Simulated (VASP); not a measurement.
Consider the following.

```
Mo
1.0
   -1.56712     1.56712     1.56712
    1.56712    -1.56712     1.56712
    1.56712     1.56712    -1.56712
Mo
1
Cartesian
  0.00000   0.00000   0.00000
```

Calculation: PBE GGA with D3 dispersion (Becke-Johnson damping), VASP's PBE PAW potentials (set 64) (plane waves; VASP). Settings: 520 eV cut-off, 18×18×18 Γ-centred mesh, tetrahedra with Blöchl corrections, potentials Mo_sv.

Question: The job: Mo (bcc), 1 atom, PBE-D3(BJ), static run, 520 eV, 18×18×18 Γ-centred mesh. Roughly how much core time does it take on a busy server core?

Answer: About 20 core-seconds (one run on a shared machine, a rough figure). It had 195 irreducible k-points, 11 bands, up to 430 plane waves and 13 electronic steps.

The compound is Mo in the bcc structure. It was relaxed first.
